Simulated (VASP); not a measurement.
Level of theory: PBEsol GGA, VASP's PBE PAW potentials (set 64) (plane waves; VASP).

VASP input:

**INCAR**
```
# general
SYSTEM               =  BaTiO3
PREC                 =  Accurate
ENCUT                =  620
LREAL                =  F
LASPH                =  T

# electronic loop
EDIFF                =  1E-6
NELM                 =  100
ALGO                 =  Normal
LMAXMIX              =  4

# smearing
ISMEAR               =  0
SIGMA                =  0.05

# functional
GGA                  =  PS

# ions
IBRION               =  2
NSW                  =  30
ISIF                 =  3
EDIFFG               =  -0.01

# output
LWAVE                =  F
LCHARG               =  F

# other
LATTICE_CONSTRAINTS  =  .FALSE. .FALSE. .TRUE.
```

### POSCAR
```
BaTiO3
1
    4.0477405176     0.0000000000     0.0000000000
    0.0000000000     4.0480239097     0.0000000000
    0.0000000000     0.0000000000     3.9994728982
Ba Ti O
1 1 3
Direct
  0.0000000000   0.0000000000   0.0049815169
  0.5000000000   0.5000000000   0.5222209630
  0.5000000000   0.5000000000   0.9749268066
  0.0000000000   0.5000000000   0.4865643564
  0.5000000000   0.0000000000   0.4876823572
```

File KPOINTS:
```
Automatic mesh
0
Gamma
6 6 6
0 0 0
```

POTCAR, in this order: Ba_sv Ti_sv O (PBE.64 set). Program: vasp_std.

Output of the run:

File OSZICAR:
```
...
DAV:   7    -0.421425345104E+02    0.64012E-01   -0.12035E+01  3976   0.255E+01    0.671E+00
DAV:   8    -0.419581596258E+02    0.18437E+00   -0.13543E+00  4136   0.115E+01    0.243E+00
DAV:   9    -0.419692148620E+02   -0.11055E-01   -0.19679E-01  3832   0.317E+00    0.108E+00
DAV:  10    -0.419597036604E+02    0.95112E-02   -0.84190E-02  4088   0.278E+00    0.407E-01
DAV:  11    -0.419581689484E+02    0.15347E-02   -0.15748E-02  4592   0.909E-01    0.113E-01
DAV:  12    -0.419579893783E+02    0.17957E-03   -0.12659E-03  3720   0.338E-01    0.366E-02
DAV:  13    -0.419580119063E+02   -0.22528E-04   -0.52951E-04  4272   0.221E-01    0.486E-02
DAV:  14    -0.419579795307E+02    0.32376E-04   -0.15751E-04  4264   0.936E-02    0.984E-03
DAV:  15    -0.419579789468E+02    0.58391E-06   -0.10145E-05  4232   0.224E-02    0.410E-03
DAV:  16    -0.419579792316E+02   -0.28483E-06   -0.20585E-06  2424   0.137E-02
   1 F= -.41957979E+02 E0= -.41957979E+02  d E =-.419580E+02
       N       E                     dE             d eps       ncg     rms          rms(c)
DAV:   1    -0.419462934476E+02    0.11685E-01   -0.21551E+00  3672   0.192E+01    0.785E-01
DAV:   2    -0.419618818130E+02   -0.15588E-01   -0.21377E-01  3176   0.310E+00    0.500E-01
DAV:   3    -0.419611282998E+02    0.75351E-03   -0.11780E-02  4456   0.873E-01    0.218E-01
DAV:   4    -0.419608475421E+02    0.28076E-03   -0.24716E-03  4592   0.394E-01    0.973E-02
DAV:   5    -0.419608304477E+02    0.17094E-04   -0.61534E-04  4696   0.185E-01    0.507E-02
DAV:   6    -0.419608366372E+02   -0.61894E-05   -0.52119E-05  4664   0.681E-02    0.255E-02
DAV:   7    -0.419608390247E+02   -0.23875E-05   -0.15511E-05  4184   0.340E-02    0.431E-03
DAV:   8    -0.419608388772E+02    0.14755E-06   -0.14210E-06  2224   0.110E-02
   2 F= -.41960839E+02 E0= -.41960839E+02  d E =-.285965E-02
       N       E                     dE             d eps       ncg     rms          rms(c)
DAV:   1    -0.419601370759E+02    0.70195E-03   -0.18726E-01  3656   0.569E+00    0.229E-01
DAV:   2    -0.419614659057E+02   -0.13288E-02   -0.18322E-02  3208   0.908E-01    0.141E-01
DAV:   3    -0.419613926000E+02    0.73306E-04   -0.97406E-04  4432   0.258E-01    0.610E-02
DAV:   4    -0.419613677590E+02    0.24841E-04   -0.21364E-04  4616   0.117E-01    0.274E-02
DAV:   5    -0.419613673990E+02    0.35992E-06   -0.51926E-05  4576   0.539E-02    0.145E-02
DAV:   6    -0.419613688099E+02   -0.14109E-05   -0.43987E-06  3664   0.198E-02    0.786E-03
DAV:   7    -0.419613700344E+02   -0.12245E-05   -0.17223E-06  2912   0.118E-02    0.119E-03
DAV:   8    -0.419613701024E+02   -0.67974E-07   -0.21885E-07  1616   0.425E-03
   3 F= -.41961370E+02 E0= -.41961370E+02  d E =-.339087E-02
       N       E                     dE             d eps       ncg     rms          rms(c)
DAV:   1    -0.419635644832E+02   -0.21944E-02   -0.42907E-01  3624   0.873E+00    0.485E-01
DAV:   2    -0.419639345181E+02   -0.37003E-03   -0.50929E-02  3200   0.176E+00    0.236E-01
DAV:   3    -0.419632619139E+02    0.67260E-03   -0.55470E-03  4568   0.522E-01    0.113E-01
DAV:   4    -0.419630451895E+02    0.21672E-03   -0.13092E-03  4808   0.312E-01    0.698E-02
DAV:   5    -0.419630340481E+02    0.11141E-04   -0.17565E-04  4624   0.113E-01    0.331E-02
DAV:   6    -0.419630427460E+02   -0.86979E-05   -0.46624E-05  4960   0.421E-02    0.174E-02
DAV:   7    -0.419630469153E+02   -0.41693E-05   -0.64514E-06  3832   0.205E-02    0.415E-03
DAV:   8    -0.419630475244E+02   -0.60913E-06   -0.90630E-07  2160   0.758E-03
   4 F= -.41963048E+02 E0= -.41963048E+02  d E =-.167742E-02
       N       E                     dE             d eps       ncg     rms          rms(c)
DAV:   1    -0.419671600185E+02   -0.41131E-02   -0.26385E+00  3624   0.217E+01    0.121E+00
DAV:   2    -0.419694619578E+02   -0.23019E-02   -0.30736E-01  3192   0.430E+00    0.577E-01
DAV:   3    -0.419652766533E+02    0.41853E-02   -0.32876E-02  4728   0.127E+00    0.269E-01
DAV:   4    -0.419640550750E+02    0.12216E-02   -0.75721E-03  4808   0.740E-01    0.170E-01
DAV:   5    -0.419639783791E+02    0.76696E-04   -0.10432E-03  4624   0.280E-01    0.795E-02
DAV:   6    -0.419640245132E+02   -0.46134E-04   -0.28495E-04  4952   0.104E-01    0.420E-02
DAV:   7    -0.419640434848E+02   -0.18972E-04   -0.37802E-05  3776   0.512E-02    0.825E-03
DAV:   8    -0.419640453098E+02   -0.18250E-05   -0.56898E-06  3968   0.170E-02    0.304E-03
DAV:   9    -0.419640454614E+02   -0.15163E-06   -0.37698E-07  1752   0.623E-03
   5 F= -.41964045E+02 E0= -.41964045E+02  d E =-.267536E-02
       N       E                     dE             d eps       ncg     rms          rms(c)
DAV:   1    -0.419644620970E+02   -0.41679E-03   -0.21403E-01  3632   0.611E+00    0.344E-01
DAV:   2    -0.419646734321E+02   -0.21134E-03   -0.25302E-02  3216   0.123E+00    0.164E-01
DAV:   3    -0.419643385089E+02    0.33492E-03   -0.27800E-03  4424   0.365E-01    0.795E-02
DAV:   4    -0.419642314641E+02    0.10704E-03   -0.65640E-04  4832   0.221E-01    0.476E-02
DAV:   5    -0.419642230949E+02    0.83692E-05   -0.82245E-05  4600   0.780E-02    0.229E-02
DAV:   6    -0.419642243817E+02   -0.12868E-05   -0.23358E-05  4976   0.300E-02    0.119E-02
DAV:   7    -0.419642244205E+02   -0.38774E-07   -0.30269E-06  3472   0.143E-02
   6 F= -.41964224E+02 E0= -.41964224E+02  d E =-.285432E-02
       N       E                     dE             d eps       ncg     rms          rms(c)
DAV:   1    -0.419628199303E+02    0.14045E-02   -0.32024E-01  3464   0.618E+00    0.131E-01
DAV:   2    -0.419646462116E+02   -0.18263E-02   -0.20855E-02  3440   0.976E-01    0.113E-01
DAV:   3    -0.419646392486E+02    0.69630E-05   -0.88402E-04  4160   0.221E-01    0.653E-02
DAV:   4    -0.419646158862E+02    0.23362E-04   -0.11322E-04  3984   0.101E-01    0.372E-02
DAV:   5    -0.419646125711E+02    0.33152E-05   -0.47722E-05  3768   0.578E-02    0.732E-03
DAV:   6    -0.419646124820E+02    0.89053E-07   -0.52431E-06  3296   0.218E-02
   7 F= -.41964612E+02 E0= -.41964612E+02  d E =-.388062E-03
       N       E                     dE             d eps       ncg     rms          rms(c)
DAV:   1    -0.419645528361E+02    0.59735E-04   -0.12517E-02  3464   0.122E+00    0.258E-02
DAV:   2    -0.419646246092E+02   -0.71773E-04   -0.82144E-04  3456   0.194E-01    0.218E-02
DAV:   3    -0.419646243609E+02    0.24828E-06   -0.35050E-05  4160   0.442E-02    0.125E-02
DAV:   4    -0.419646235069E+02    0.85401E-06   -0.42903E-06  3496   0.196E-02
   8 F= -.41964624E+02 E0= -.41964624E+02  d E =-.399086E-03
       N       E                     dE             d eps       ncg     rms          rms(c)
DAV:   1    -0.419650040180E+02   -0.37966E-03   -0.96834E-02  3072   0.233E+00    0.156E-01
DAV:   2    -0.419648860339E+02    0.11798E-03   -0.33809E-03  3664   0.467E-01    0.726E-02
DAV:   3    -0.419647944312E+02    0.91603E-04   -0.48527E-04  4120   0.144E-01    0.307E-02
DAV:   4    -0.419647822603E+02    0.12171E-04   -0.11550E-04  4928   0.805E-02    0.186E-02
DAV:   5    -0.419647823947E+02   -0.13444E-06   -0.12270E-05  4272   0.324E-02    0.879E-03
DAV:   6    -0.419647836047E+02   -0.12100E-05   -0.50169E-06  4256   0.163E-02    0.623E-03
DAV:   7    -0.419647843067E+02   -0.70202E-06   -0.10098E-06  2168   0.800E-03
   9 F= -.41964784E+02 E0= -.41964784E+02  d E =-.160800E-03
       N       E                     dE             d eps       ncg     rms          rms(c)
DAV:   1    -0.419647927965E+02   -0.91918E-05   -0.26783E-03  3072   0.389E-01    0.257E-02
DAV:   2    -0.419647895020E+02    0.32945E-05   -0.93109E-05  3656   0.775E-02    0.119E-02
DAV:   3    -0.419647870310E+02    0.24710E-05   -0.13595E-05  4176   0.240E-02    0.503E-03
DAV:   4    -0.419647867487E+02    0.28230E-06   -0.29536E-06  3112   0.133E-02
  10 F= -.41964787E+02 E0= -.41964787E+02  d E =-.163242E-03
```

File OUTCAR:
```
------------------------ aborting loop because EDIFF is reached ----------------------------------------
  FORCE on cell =-STRESS in cart. coord.  units (eV):
  Direction    XX          YY          ZZ          XY          YZ          ZX
  --------------------------------------------------------------------------------------
  Total       -2.3100554     -2.3162502      0.0319871      0.0000000      0.0000000      0.0000000
  in kB      -56.8968192    -57.0493960      0.7878449      0.0000000      0.0000000      0.0000000
  external PRESSURE =     -37.7194568 kB  Pullay stress =       0.0000000 kB
  volume of cell :       65.05
      direct lattice vectors                 reciprocal lattice vectors
     4.047740518  0.000000000  0.000000000     0.247051409  0.000000000  0.000000000
     0.000000000  4.048023910  0.000000000     0.000000000  0.247034114  0.000000000
     0.000000000  0.000000000  3.969988628     0.000000000  0.000000000  0.251889890
 POSITION                                       TOTAL-FORCE (eV/Angst)
 -----------------------------------------------------------------------------------
      0.00000      0.00000      0.00637         0.000000      0.000000     -0.006408
      2.02387      2.02401      2.03937         0.000000      0.000000      0.001775
      2.02387      2.02401      3.89833         0.000000      0.000000     -0.005573
      0.00000      2.02401      1.94383         0.000000      0.000000      0.003625
      2.02387      0.00000      1.94329         0.000000      0.000000      0.006581
 -----------------------------------------------------------------------------------
    total drift:                                0.000000      0.000000     -0.000484
  FREE ENERGIE OF THE ION-ELECTRON SYSTEM (eV)
  ---------------------------------------------------
  free  energy   TOTEN  =       -41.9647867487 eV

  energy  without entropy=      -41.9647867487  energy(sigma->0) =      -41.96478675

 reached required accuracy - stopping structural energy minimisation
```
(Selected blocks of OUTCAR.)

**CONTCAR**
```
BaTiO3
   1.00000000000000
     4.0477405176000003    0.0000000000000000    0.0000000000000000
     0.0000000000000000    4.0480239097000004    0.0000000000000000
     0.0000000000000000    0.0000000000000000    3.9699886278109564
  Ba              Ti              O
     1     1     3
Direct
     0.0000000000000000    0.0000000000000000    0.0016035545221153
     0.5000000000000000    0.5000000000000000    0.5136963123995442
     0.5000000000000000    0.5000000000000000    0.9819504144326865
     0.0000000000000000    0.5000000000000000    0.4896307282882166
     0.5000000000000000    0.0000000000000000    0.4894949904574483
```

The compound is BaTiO3 in the tetragonal perovskite structure. This cell is a film held at an in-plane strain of +2 % and +2 %. Symmetry was kept, so distortions that lower it aren't found.
